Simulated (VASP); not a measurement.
# YbSi2 (Cmcm) in VASP: single point with r2SCAN

Aim: the single point of YbSi2 with r2SCAN.

All numbers are computed with VASP 6.6.1; they aren't measurements. Logs are shortened: lines on timing, memory, paths and dates and some standing lists are left out, and cuts for length are marked.

## Step 1: The crystal as given

It takes space group Cmcm (No. 63, orthorhombic). The conventional cell has a = 3.945 Å, b = 15.494 Å, c = 3.892 Å, α = 90.00°, β = 90.00°, γ = 90.00°. Yb (site symmetry m2m) is surrounded by 8 Si at 2.84 to 2.98 Å. Si (site symmetry m2m) has 8 Si at 2.54 to 2.77 Å as nearest neighbours. Around Si (site symmetry m2m) lie 4 Si at 2.54 to 2.56 Å and 4 Yb at 2.84 Å.

The cell was built by a generator and needn't be a form met in nature.

## Step 2: Single point, r2SCAN

Contents of POSCAR:

```
YbSi2
1.0
    3.9449830000      0.0000000000      0.0000000000
    1.9724910000     -7.7468010000      0.0000000000
    0.0000000000      0.0000000000     -3.8919590000
Yb Si
2 4
Direct
    0.1060000000      0.7880000000      0.7500000000
    0.8940000000      0.2120000000      0.2500000000
    0.7500000000      0.5000000000      0.7500000000
    0.2500000000      0.5000000000      0.2500000000
    0.3550000000      0.2900000000      0.7500000000
    0.6450000000      0.7100000000      0.2500000000
```

Contents of INCAR.step1:

```
PREC     = Accurate       # precision mode
ENCUT    = 520            # plane-wave cutoff, eV
ISMEAR   = -1             # smearing method
SIGMA    = 0.0217         # smearing width, eV
LREAL    = F              # projectors in reciprocal space
LASPH    = T              # aspherical terms in the spheres
NELM     = 80             # most SCF steps
NBANDS   = 41             # bands
GGA      = PE             # functional
ALGO     = Normal         # electronic algorithm
EDIFF    = 1E-4           # SCF threshold, eV
LWAVE    = T              # write WAVECAR
LCHARG   = F              # write CHGCAR
```

Contents of INCAR.step2:

```
PREC     = Accurate       # precision mode
ENCUT    = 520            # plane-wave cutoff, eV
EDIFF    = 1E-6           # SCF threshold, eV
ISMEAR   = -1             # smearing method
SIGMA    = 0.0217         # smearing width, eV
LREAL    = F              # projectors in reciprocal space
LASPH    = T              # aspherical terms in the spheres
NELM     = 80             # most SCF steps
ALGO     = Normal         # electronic algorithm
ISIF     = 2              # what is computed and relaxed
LWAVE    = F              # write WAVECAR
LCHARG   = F              # write CHGCAR
METAGGA  = R2SCAN         # meta-GGA
LMIXTAU  = T            
NBANDS   = 41             # bands
ISTART   = 1
```

Contents of KPOINTS:

```
Automatic mesh
0
Gamma
  5 5 5
```

Potentials or basis: VASP PAW PBE potentials, release 64 (Yb, Si).

Launch:

```
cat potpaw_PBE.64/Yb/POTCAR potpaw_PBE.64/Si/POTCAR > POTCAR
cp INCAR.step1 INCAR
mpirun -np 1 vasp_std > vasp.out
cp INCAR.step2 INCAR
mpirun -np 1 vasp_std > vasp.out
```

OUTCAR:

```text
PREC = Accurate
   ENCUT = 520
   EDIFF = 1E-6
   ISMEAR = -1
   LREAL = F
   LASPH = T
   NELM = 80
   ISIF = 2
   METAGGA = R2SCAN
   ISTART = 1

 ion  position               nearest neighbor table
   1  0.106  0.788  0.750-   6 2.84   6 2.84   6 2.84   6 2.84   4 2.96   4 2.96   3 2.98   3 2.98

   2  0.894  0.212  0.250-   5 2.84   5 2.84   5 2.84   5 2.84   3 2.96   3 2.96   4 2.98   4 2.98

   3  0.750  0.500  0.750-   6 2.54   6 2.54   5 2.56   5 2.56   4 2.77   4 2.77   4 2.77   4 2.77
                             2 2.96   2 2.96   1 2.98   1 2.98
   4  0.250  0.500  0.250-   5 2.54   5 2.54   6 2.56   6 2.56   3 2.77   3 2.77   3 2.77   3 2.77
                             1 2.96   1 2.96   2 2.98   2 2.98
   5  0.355  0.290  0.750-   4 2.54   4 2.54   3 2.56   3 2.56   2 2.84   2 2.84   2 2.84   2 2.84

   6  0.645  0.710  0.250-   3 2.54   3 2.54   4 2.56   4 2.56   1 2.84   1 2.84   1 2.84   1 2.84

  LATTYP: Found a base centered orthorhombic cell.
 ALAT       =     3.9449830000
 B/A-ratio  =     3.9274192056
 C/A-ratio  =     0.9865591309

  Lattice vectors:

 A1 = (   1.9724920000,   7.7468010000,   0.0000000000)
 A2 = (   1.9724910000,  -7.7468010000,   0.0000000000)
 A3 = (   0.0000000000,   0.0000000000,  -3.8919590000)

Analysis of symmetry for initial positions (statically):
=====================================================================
 Subroutine PRICEL returns:
 Original cell was already a primitive cell.

 Routine SETGRP: Setting up the symmetry group for a
 base centered orthorhombic supercell.

 Subroutine GETGRP returns: Found  8 space group operations
 (whereof  4 operations were pure point group operations)
 out of a pool of  8 trial point group operations.

The static configuration has the point symmetry C_2h.
 The point group associated with its full space group is D_2h.

Analysis of symmetry for dynamics (positions and initial velocities):
=====================================================================
 Subroutine PRICEL returns:
 Original cell was already a primitive cell.

 Routine SETGRP: Setting up the symmetry group for a
 base centered orthorhombic supercell.

 Subroutine GETGRP returns: Found  8 space group operations
 (whereof  4 operations were pure point group operations)
 out of a pool of  8 trial point group operations.

The dynamic configuration has the point symmetry C_2h.
 The point group associated with its full space group is D_2h.

 Subroutine INISYM returns: Found  8 space group operations
 (whereof  4 operations are pure point group operations),
 and found     1 'primitive' translations

----------------------------------------------------------------------------------------

                                     Primitive cell

  volume of cell :     118.9422

  direct lattice vectors                    reciprocal lattice vectors
     3.944983000  0.000000000  0.000000000     0.253486517  0.064542754  0.000000000
     1.972491000 -7.746801000  0.000000000     0.000000000 -0.129085541  0.000000000
     0.000000000  0.000000000 -3.891959000     0.000000000  0.000000000 -0.256940014

  length of vectors
     3.944983000  7.993975637  3.891959000     0.261574428  0.129085541  0.256940014

  position of ions in fractional coordinates (direct lattice)
     0.106000000  0.788000000  0.750000000
     0.894000000  0.212000000  0.250000000
     0.750000000  0.500000000  0.750000000
     0.250000000  0.500000000  0.250000000
     0.355000000  0.290000000  0.750000000
     0.645000000  0.710000000  0.250000000

  ion indices of the primitive-cell ions
   primitive index   ion index
                 1           1
                 2           2
                 3           3
                 4           4
                 5           5
                 6           6

----------------------------------------------------------------------------------------

 KPOINTS: Automatic mesh

Automatic generation of k-mesh.
 Grid dimensions read from file:
 generate k-points for:    5    5    5

 Generating k-lattice:

  Cartesian coordinates                     Fractional coordinates (reciprocal lattice)
     0.050697303  0.012908551  0.000000000     0.200000000  0.000000000  0.000000000
     0.000000000 -0.025817108  0.000000000     0.000000000  0.200000000  0.000000000
     0.000000000  0.000000000 -0.051388003     0.000000000  0.000000000  0.200000000

  Length of vectors
     0.052314886  0.025817108  0.051388003

  Shift w.r.t. Gamma in fractional coordinates (k-lattice)
     0.000000000  0.000000000  0.000000000

 Subroutine IBZKPT returns following result:
 ===========================================

 Found     27 irreducible k-points:

 Following reciprocal coordinates:
            Coordinates               Weight
  0.000000  0.000000  0.000000      1.000000
  0.200000 -0.000000  0.000000      4.000000
  0.400000 -0.000000  0.000000      4.000000
  0.000000  0.200000  0.000000      2.000000
  0.400000  0.200000  0.000000      2.000000
 -0.400000  0.200000  0.000000      4.000000
[... 16 lines left out ...]
  0.400000  0.200000  0.400000      4.000000
 -0.400000  0.200000  0.400000      8.000000
 [... further k-points ...]
   k-points           NKPTS =     27   k-points in BZ     NKDIM =     27   number of bands    NBANDS=     41
   number of dos      NEDOS =    301   number of ions     NIONS =      6
   total plane-waves  NPLWV =  54000
   dimension x,y,z NGX =    30 NGY =   60 NGZ =   30
   dimension x,y,z NGXF=    60 NGYF=  120 NGZF=   60
   ions per type =               2   4
   NGX,Y,Z   is equivalent  to a cutoff of  12.64, 12.48, 12.81 a.u.
   NGXF,Y,Z  is equivalent  to a cutoff of  25.28, 24.96, 25.63 a.u.
 SYSTEM =  unknown system
   PREC   = accura    normal or accurate (medium, high low for compatibility)
   ISTART =      1    job   : 0-new  1-cont  2-samecut
   ICHARG =      0    charge: 1-file 2-atom 10-const
   ISPIN  =      1    spin polarized calculation?
   LNONCOLLINEAR =      F non collinear calculations
   LSORBIT =      F    spin-orbit coupling
   LASPH  =      T    aspherical Exc in radial PAW
   ENCUT  =  520.0 eV  38.22 Ry    6.18 a.u.   7.34 14.86  7.24*2*pi/ulx,y,z
   NELM   =     80;   NELMIN=  2; NELMDL=  0     # of ELM steps
   EDIFF  = 0.1E-05   stopping-criterion for ELM
   LREAL  =      F    real-space projection
   EDIFFG = 0.1E-04   stopping-criterion for IOM
   NSW    =      0    number of steps for IOM
   IBRION =     -1    ionic relax: 0-MD 1-quasi-New 2-CG
   NFREE  =      0    steps in history (QN), initial steepest desc. (CG)
   ISIF   =      2    stress and relaxation
   ISYM   =      2    0-nonsym 1-usesym 2-fastsym
   POTIM  = 0.5000    time-step for ionic-motion
   TEBEG  =    0.0;   TEEND  =   0.0 temperature during run
   PSTRESS=    0.0 pullay stress
   NELECT =      64.0000    total number of electrons
   NUPDOWN=      -1.0000    fix difference up-down
   EMIN   =  10.00;   EMAX   =-10.00  energy-range for DOS
   EFERMI =   0.00;   METHOD = LEGACY
   ISMEAR =    -1;   SIGMA  =   0.02  broadening in eV -4-tet -1-fermi 0-gaus
   EFERMI_NEDOS =   21; number of points for ismear=-14 and -15
   IALGO  =     38    algorithm
   IMIX   =      4    mixing-type and parameters
     AMIX     =   0.40;   BMIX     =  1.00
     AMIX_MAG =   1.60;   BMIX_MAG =  1.00
  volume/ion in A,a.u.               =      19.82       133.78
  Fermi-wavevector in a.u.,A,eV,Ry     =   1.331546  2.516257 24.123336  1.773015
  Thomas-Fermi vector in A             =   2.460549
   LORBIT       =      0    0 simple, 1 ext, 2 COOP (PROOUT), +10 PAW based schemes
   METAGGA = R2SCAN    functional components
   LHFCALC =     F    Hartree Fock is set to
   AEXX    =    0.0000 exact exchange contribution
   IVDW    =     0    specifies the selected vdW correction
   LEPSILON=     F    determine dielectric tensor
   LRPA    =     F    only Hartree local field effects (RPA)
 non-spin polarized calculation
  energy-cutoff  :      520.00
  volume of cell :      118.94
 maximum number of plane-waves:      3233
 NGX is ok and might be reduce to    30
   NGX = 15   NGY = 29   NGZ = 15

 number of electron      63.9999994 magnetization

 Free energy of the ion-electron system (eV)
  ---------------------------------------------------
  ext. energy  EPLUGINS =         0.00000000
  ---------------------------------------------------
  free energy    TOTEN  =      -105.92791038 eV

  energy without entropy =     -105.91888053  energy(sigma->0) =     -105.92339545

 E-fermi :   5.9797     XC(G=0): -11.1933

 val. band max:        5.9425106800   @ k =   0.4000  -0.0000   0.0000
 cond. band min:       5.9800429761   @ k =   0.2000  -0.0000   0.0000
 fundamental gap:      0.0375322961
 Fermi energy:         5.9797434617

 k-point     1 :       0.0000    0.0000    0.0000
  band No.  band energies     occupation
      1     -47.3064      2.00000
      2     -47.3027      2.00000
      3     -19.1380      2.00000
      4     -19.0239      2.00000
      5     -19.0222      2.00000
      6     -19.0133      2.00000
[... 33 lines left out ...]
     40       9.4681      0.00000
     41       9.7001      0.00000

 k-point     2 :       0.2000   -0.0000    0.0000
  band No.  band energies     occupation
      1     -47.3054      2.00000
      2     -47.3017      2.00000
      3     -19.1294      2.00000
      4     -19.0706      2.00000
      5     -19.0624      2.00000
      6     -19.0204      2.00000
[... 33 lines left out ...]
     40       9.9392      0.00000
     41      10.3969      0.00000

 k-point     3 :       0.4000   -0.0000    0.0000
  band No.  band energies     occupation
      1     -47.3038      2.00000
      2     -47.3002      2.00000
      3     -19.1539      2.00000
      4     -19.1394      2.00000
      5     -19.1066      2.00000
      6     -19.0180      2.00000
[... 33 lines left out ...]
     40      10.1328      0.00000
     41      10.2098      0.00000

 k-point     4 :       0.0000    0.2000    0.0000
  band No.  band energies     occupation
      1     -47.3064      2.00000
      2     -47.3027      2.00000
      3     -19.1309      2.00000
      4     -19.0313      2.00000
      5     -19.0230      2.00000
      6     -19.0125      2.00000
[... 825 lines left out ...]
     40      10.0692      0.00000
     41      10.3417      0.00000

 k-point    23 :       0.4000    0.2000    0.4000
  band No.  band energies     occupation
      1     -47.2996      2.00000
      2     -47.2984      2.00000
      3     -19.1214      2.00000
      4     -19.1164      2.00000
      5     -19.1053      2.00000
      6     -19.0989      2.00000
[... 33 lines left out ...]
     40      11.0826      0.00000
     41      11.5359      0.00000

 k-point    24 :      -0.4000    0.2000    0.4000
  band No.  band energies     occupation
      1     -47.2996      2.00000
      2     -47.2984      2.00000
      3     -19.1214      2.00000
      4     -19.1188      2.00000
      5     -19.1052      2.00000
      6     -19.1010      2.00000
[... 33 lines left out ...]
     40      10.7871      0.00000
     41      11.4255      0.00000

 [... further k-points ...]
[... 5 lines left out ...]
  --------------------------------------------------------------------------------------
  -------------------------------------------------------------------------------------
  Total       -0.5976443     -2.5707866      0.0079379     -0.0000002      0.0000000      0.0000000
  in kB       -8.0504026    -34.6290696      0.1069251     -0.0000022      0.0000000      0.0000000
  external PRESSURE =     -14.1908490 kB  Pullay stress =       0.0000000 kB

 VOLUME and BASIS-vectors are now :
 -----------------------------------------------------------------------------
  energy-cutoff  :      520.00
  volume of cell :      118.94
      direct lattice vectors                 reciprocal lattice vectors
     3.944983000  0.000000000  0.000000000     0.253486517  0.064542754  0.000000000
     1.972491000 -7.746801000  0.000000000     0.000000000 -0.129085541  0.000000000
     0.000000000  0.000000000 -3.891959000     0.000000000  0.000000000 -0.256940014

 POSITION                                       TOTAL-FORCE (eV/Angst)
 -----------------------------------------------------------------------------------
      1.97249     -6.10448     -2.91897        -0.000000     -0.588678     -0.000000
      3.94498     -1.64232     -0.97299         0.000000      0.588678      0.000000
      3.94498     -3.87340     -2.91897         0.000000      0.055276     -0.000000
      1.97249     -3.87340     -0.97299        -0.000000     -0.055276      0.000000
      1.97249     -2.24657     -2.91897        -0.000000     -0.005687      0.000000
      3.94498     -5.50023     -0.97299         0.000000      0.005687      0.000000
 -----------------------------------------------------------------------------------
    total drift:                               -0.000000     -0.000000      0.000000

  FREE ENERGIE OF THE ION-ELECTRON SYSTEM (eV)
  ---------------------------------------------------
  free  energy   TOTEN  =      -105.9279103793 eV

  energy  without entropy=     -105.9188805261  energy(sigma->0) =     -105.92339545
```

Wall time 17 min (1 thread of AMD EPYC 9R14 (Zen 4), shared host); peak memory 0.28 GiB.

What came out:

```
Free energy            : -105.9279 eV
Pressure               : -1.4 GPa
Largest force          : 0.589 eV/Å
Band gap on the k mesh : none (metal or under the smearing width)
```

Forces on the atoms (eV/Å):
```
Yb   0.000 -0.589  0.000
Yb   0.000  0.589  0.000
Si   0.000  0.055  0.000
Si   0.000 -0.055  0.000
Si   0.000 -0.006  0.000
Si   0.000  0.006  0.000
```

Stress tensor (GPa, compression positive):
```
-0.81  0.00  0.00
 0.00 -3.46  0.00
 0.00  0.00  0.01
```

Levels at points of the mesh, in eV from the Fermi level:
| k point | band 28 | band 29 | band 30 | band 31 | band 32 | band 33 | band 34 | band 35 | band 36 | band 37 |
| --- | --- | --- | --- | --- | --- | --- | --- | --- | --- | --- |
| (0.00, 0.00, 0.00) | -0.65 | -0.64 | -0.64 | -0.61 | -0.33 | -0.30 | -0.26 | 2.21 | 2.74 | 2.87 |

Caveat: the PAW data sets were made with another functional, which shifts forces and pressure a little; without U or exact exchange the f levels are misplaced, which can shift volumes.
